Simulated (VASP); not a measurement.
These are r2SCAN meta-GGA, VASP's PBE PAW potentials (set 64) (plane waves; VASP) values and carry that method's errors.

Input for VASP

### KPOINTS
```
Regular mesh
0
gamma
 9 9 6
```

POSCAR:
```
PtSe2
1.0
  3.7674684548   0.0000000000   0.0000000000
 -1.8837342274   3.2627235000   0.0000000000
  0.0000000000   0.0000000000   4.9314088584
Pt Se
1 2
Direct
  0.0000000000   1.0000000000   0.0000000000
  0.6666670000   0.3333330000   0.7448812677
  0.3333330000   0.6666670000   0.2551187323
```

### INCAR
```
NSW = 60   ! most ionic steps
ENCUT = 400
PREC = Accurate
LWAVE = F
LMIXTAU = T
IBRION = 2
METAGGA = R2SCAN
SIGMA = 0.1
ISMEAR = 1
EDIFFG = -0.02   ! ionic stop
ALGO = Normal   ! blocked Davidson
NELM = 100   ! most electronic steps
SYSTEM = PtSe2
LREAL = F
ISIF = 3   ! ions, shape and volume
EDIFF = 1E-6   ! SCF stop (eV)
LASPH = T
LMAXMIX = 6
LCHARG = F
```

POTCAR, in this order: Pt Se (PBE.64 set). Program: vasp_std.

What VASP printed:

### OSZICAR
```
...
DAV:   5    -0.814328877788E+02   -0.93220E-03   -0.28051E-03  1923   0.503E-01    0.133E-01
DAV:   6    -0.814326261609E+02    0.26162E-03   -0.13388E-03  2021   0.290E-01    0.515E-02
DAV:   7    -0.814333070417E+02   -0.68088E-03   -0.44345E-04  1965   0.180E-01    0.105E-02
DAV:   8    -0.814333205299E+02   -0.13488E-04   -0.20997E-05  2112   0.482E-02    0.575E-03
DAV:   9    -0.814333269111E+02   -0.63812E-05   -0.61380E-06  1965   0.215E-02    0.220E-03
DAV:  10    -0.814333253833E+02    0.15278E-05   -0.10700E-06  1378   0.121E-02    0.708E-04
DAV:  11    -0.814333267376E+02   -0.13543E-05   -0.25490E-07   986   0.585E-03    0.244E-04
DAV:  12    -0.814333263501E+02    0.38754E-06   -0.27376E-08   958   0.177E-03
   3 F= -.81433326E+02 E0= -.81433408E+02  d E =-.115417E-01
       N       E                     dE             d eps       ncg     rms          rms(c)
DAV:   1    -0.814554927603E+02   -0.22166E-01   -0.98507E-01  1881   0.726E+00    0.741E-01
DAV:   2    -0.814428931040E+02    0.12600E-01   -0.55657E-02  1993   0.235E+00    0.389E-01
DAV:   3    -0.814421316775E+02    0.76143E-03   -0.59090E-03  2112   0.773E-01    0.180E-01
DAV:   4    -0.814418390078E+02    0.29267E-03   -0.32429E-03  2077   0.404E-01    0.698E-02
DAV:   5    -0.814418957591E+02   -0.56751E-04   -0.37488E-04  2091   0.155E-01    0.371E-02
DAV:   6    -0.814419137637E+02   -0.18005E-04   -0.23888E-04  2021   0.132E-01    0.169E-02
DAV:   7    -0.814420092275E+02   -0.95464E-04   -0.68391E-05  1944   0.718E-02    0.576E-03
DAV:   8    -0.814420159734E+02   -0.67459E-05   -0.48942E-06  2049   0.220E-02    0.240E-03
DAV:   9    -0.814420144789E+02    0.14945E-05   -0.17753E-06  1526   0.143E-02    0.164E-03
DAV:  10    -0.814420163079E+02   -0.18290E-05   -0.50010E-07  1154   0.738E-03    0.408E-04
DAV:  11    -0.814420159422E+02    0.36573E-06   -0.61690E-08   958   0.224E-03
   4 F= -.81442016E+02 E0= -.81442104E+02  d E =-.868959E-02
       N       E                     dE             d eps       ncg     rms          rms(c)
DAV:   1    -0.815725624880E+02   -0.13055E+00   -0.85707E+00  1895   0.213E+01    0.222E+00
DAV:   2    -0.814623268861E+02    0.11024E+00   -0.47616E-01  1986   0.692E+00    0.111E+00
DAV:   3    -0.814545205222E+02    0.78064E-02   -0.46822E-02  2182   0.215E+00    0.541E-01
DAV:   4    -0.814519368801E+02    0.25836E-02   -0.26667E-02  2098   0.115E+00    0.199E-01
DAV:   5    -0.814526218814E+02   -0.68500E-03   -0.38063E-03  2063   0.523E-01    0.110E-01
DAV:   6    -0.814528756047E+02   -0.25372E-03   -0.23352E-03  1972   0.431E-01    0.509E-02
DAV:   7    -0.814538811751E+02   -0.10056E-02   -0.59060E-04  1923   0.218E-01    0.174E-02
DAV:   8    -0.814539275654E+02   -0.46390E-04   -0.45694E-05  2161   0.646E-02    0.702E-03
DAV:   9    -0.814539191544E+02    0.84111E-05   -0.18931E-05  1902   0.484E-02    0.538E-03
DAV:  10    -0.814539343559E+02   -0.15202E-04   -0.60893E-06  1930   0.267E-02    0.163E-03
DAV:  11    -0.814539325808E+02    0.17751E-05   -0.59428E-07  1252   0.738E-03    0.854E-04
DAV:  12    -0.814539348452E+02   -0.22644E-05   -0.51640E-07  1196   0.794E-03    0.466E-04
DAV:  13    -0.814539346613E+02    0.18391E-06   -0.26986E-08   944   0.144E-03
   5 F= -.81453935E+02 E0= -.81454206E+02  d E =-.206083E-01
       N       E                     dE             d eps       ncg     rms          rms(c)
DAV:   1    -0.814828641184E+02   -0.28929E-01   -0.15559E+00  1860   0.931E+00    0.109E+00
DAV:   2    -0.814659953393E+02    0.16869E-01   -0.13397E-01  2063   0.398E+00    0.524E-01
DAV:   3    -0.814634298032E+02    0.25655E-02   -0.75694E-03  2175   0.960E-01    0.236E-01
DAV:   4    -0.814623094387E+02    0.11204E-02   -0.71829E-03  1930   0.519E-01    0.859E-02
DAV:   5    -0.814627846300E+02   -0.47519E-03   -0.95942E-04  1993   0.262E-01    0.629E-02
DAV:   6    -0.814626360733E+02    0.14856E-03   -0.43406E-04  1986   0.180E-01    0.313E-02
DAV:   7    -0.814629174440E+02   -0.28137E-03   -0.12341E-04  1909   0.101E-01    0.553E-03
DAV:   8    -0.814629264582E+02   -0.90142E-05   -0.12827E-05  2266   0.302E-02    0.336E-03
DAV:   9    -0.814629258935E+02    0.56475E-06   -0.25846E-06  1598   0.184E-02
   6 F= -.81462926E+02 E0= -.81463213E+02  d E =-.899123E-02
       N       E                     dE             d eps       ncg     rms          rms(c)
DAV:   1    -0.815454853614E+02   -0.82559E-01   -0.55839E+00  1860   0.176E+01    0.213E+00
DAV:   2    -0.814865159781E+02    0.58969E-01   -0.48007E-01  2049   0.753E+00    0.102E+00
DAV:   3    -0.814770297841E+02    0.94862E-02   -0.27664E-02  2189   0.184E+00    0.471E-01
DAV:   4    -0.814727053414E+02    0.43244E-02   -0.26980E-02  1958   0.997E-01    0.165E-01
DAV:   5    -0.814744778480E+02   -0.17725E-02   -0.37830E-03  1979   0.519E-01    0.122E-01
DAV:   6    -0.814738092015E+02    0.66865E-03   -0.18353E-03  1958   0.371E-01    0.605E-02
DAV:   7    -0.814750374407E+02   -0.12282E-02   -0.52188E-04  1902   0.206E-01    0.120E-02
DAV:   8    -0.814750727444E+02   -0.35304E-04   -0.51845E-05  2273   0.588E-02    0.662E-03
DAV:   9    -0.814750699889E+02    0.27555E-05   -0.11289E-05  1888   0.384E-02    0.564E-03
DAV:  10    -0.814750783993E+02   -0.84105E-05   -0.55513E-06  1888   0.285E-02    0.199E-03
DAV:  11    -0.814750785783E+02   -0.17894E-06   -0.88213E-07  1273   0.109E-02
   7 F= -.81475079E+02 E0= -.81475340E+02  d E =-.211439E-01
       N       E                     dE             d eps       ncg     rms          rms(c)
DAV:   1    -0.817470424114E+02   -0.27196E+00   -0.21722E+01  1860   0.347E+01    0.448E+00
DAV:   2    -0.815274182438E+02    0.21962E+00   -0.18838E+00  2049   0.148E+01    0.207E+00
DAV:   3    -0.814920123913E+02    0.35406E-01   -0.10894E-01  2231   0.359E+00    0.101E+00
DAV:   4    -0.814726429104E+02    0.19369E-01   -0.10396E-01  1986   0.195E+00    0.321E-01
DAV:   5    -0.814803566128E+02   -0.77137E-02   -0.15002E-02  1972   0.104E+00    0.245E-01
DAV:   6    -0.814766912308E+02    0.36654E-02   -0.81370E-03  1909   0.796E-01    0.118E-01
DAV:   7    -0.814832090305E+02   -0.65178E-02   -0.25547E-03  1860   0.468E-01    0.253E-02
DAV:   8    -0.814833561662E+02   -0.14714E-03   -0.21482E-04  2420   0.119E-01    0.135E-02
DAV:   9    -0.814833338272E+02    0.22339E-04   -0.54197E-05  1867   0.835E-02    0.112E-02
DAV:  10    -0.814833785344E+02   -0.44707E-04   -0.28762E-05  1874   0.640E-02    0.429E-03
DAV:  11    -0.814833829557E+02   -0.44213E-05   -0.37883E-06  1831   0.227E-02    0.870E-04
DAV:  12    -0.814833838886E+02   -0.93297E-06   -0.66960E-07  1329   0.924E-03
   8 F= -.81483384E+02 E0= -.81483428E+02  d E =-.294492E-01
       N       E                     dE             d eps       ncg     rms          rms(c)
DAV:   1    -0.815472754027E+02   -0.63892E-01   -0.33058E+00  1860   0.134E+01    0.156E+00
DAV:   2    -0.814927458749E+02    0.54530E-01   -0.25226E-01  2056   0.542E+00    0.754E-01
DAV:   3    -0.814862726295E+02    0.64732E-02   -0.18970E-02  2287   0.143E+00    0.354E-01
DAV:   4    -0.814839835452E+02    0.22891E-02   -0.16767E-02  2035   0.841E-01    0.121E-01
DAV:   5    -0.814847276642E+02   -0.74412E-03   -0.24970E-03  2021   0.430E-01    0.856E-02
DAV:   6    -0.814847219657E+02    0.56985E-05   -0.12649E-03  1902   0.317E-01    0.404E-02
DAV:   7    -0.814853247692E+02   -0.60280E-03   -0.32007E-04  1888   0.159E-01    0.145E-02
DAV:   8    -0.814853584565E+02   -0.33687E-04   -0.35903E-05  2182   0.512E-02    0.553E-03
DAV:   9    -0.814853540634E+02    0.43931E-05   -0.10906E-05  1916   0.355E-02    0.484E-03
DAV:  10    -0.814853627972E+02   -0.87338E-05   -0.34967E-06  1870   0.204E-02    0.135E-03
DAV:  11    -0.814853615568E+02    0.12404E-05   -0.69456E-07  1329   0.788E-03    0.717E-04
DAV:  12    -0.814853631309E+02   -0.15741E-05   -0.29712E-07   993   0.589E-03    0.477E-04
DAV:  13    -0.814853629239E+02    0.20694E-06   -0.20087E-08   979   0.118E-03
   9 F= -.81485363E+02 E0= -.81485418E+02  d E =-.197904E-02
```

### OUTCAR
```
------------------------ aborting loop because EDIFF is reached ----------------------------------------
  FORCE on cell =-STRESS in cart. coord.  units (eV):
  Direction    XX          YY          ZZ          XY          YZ          ZX
  --------------------------------------------------------------------------------------
  Total       -0.0353632     -0.0353632      0.0007255     -0.0000000      0.0000000      0.0000000
  in kB       -0.8252818     -0.8252819      0.0169308     -0.0000000      0.0000000      0.0000000
  external PRESSURE =      -0.5445443 kB  Pullay stress =       0.0000000 kB
  volume of cell :       68.65
      direct lattice vectors                 reciprocal lattice vectors
     3.723982382  0.000000000  0.000000000     0.268529734  0.155035709 -0.000000000
    -1.861991191  3.225063452  0.000000000    -0.000000000  0.310071419 -0.000000000
    -0.000000000  0.000000000  5.716291164    -0.000000000 -0.000000000  0.174938605
 POSITION                                       TOTAL-FORCE (eV/Angst)
 -----------------------------------------------------------------------------------
     -1.86199      3.22506      0.00000         0.000000     -0.000000     -0.000000
      1.86199      1.07502      4.40938        -0.000000     -0.000000     -0.006223
     -0.00000      2.15004      1.30691         0.000000      0.000000      0.006223
 -----------------------------------------------------------------------------------
    total drift:                                0.000000      0.000000      0.000000
  FREE ENERGIE OF THE ION-ELECTRON SYSTEM (eV)
  ---------------------------------------------------
  free  energy   TOTEN  =       -81.4853629239 eV

  energy  without entropy=      -81.4855283635  energy(sigma->0) =      -81.48541807

 reached required accuracy - stopping structural energy minimisation
```
(Selected blocks of OUTCAR.)

**CONTCAR**
```
PtSe2
   1.00000000000000
     3.7239823824164393    0.0000000000000000    0.0000000000000001
    -1.8619911912082197    3.2250634524953563    0.0000000000000001
    -0.0000000000000000    0.0000000000000003    5.7162911642892791
  Pt              Se
     1     2
Direct
     0.0000000000000000    1.0000000000000000    0.0000000000000000
     0.6666669999999968    0.3333330000000032    0.7713712826910961
     0.3333330000000032    0.6666669999999968    0.2286287173089038
```

Energy and stress use the plane-wave basis of the starting cell. As c grows from 4.93 to 5.72 Å, that basis amounts to a lower cutoff along c, so the final cell and energy need a fresh run from the CONTCAR. PtSe2 is layered and no dispersion correction is used, so the layer spacing tends to come out too long.

The structure comes from a computed database's PtSe2 entry (P-3m1); how it stands against other phases isn't given here. This run relaxes it. Symmetry was kept, so distortions that lower it aren't found. The start is a cell much shorter along c than the one this run ends in.
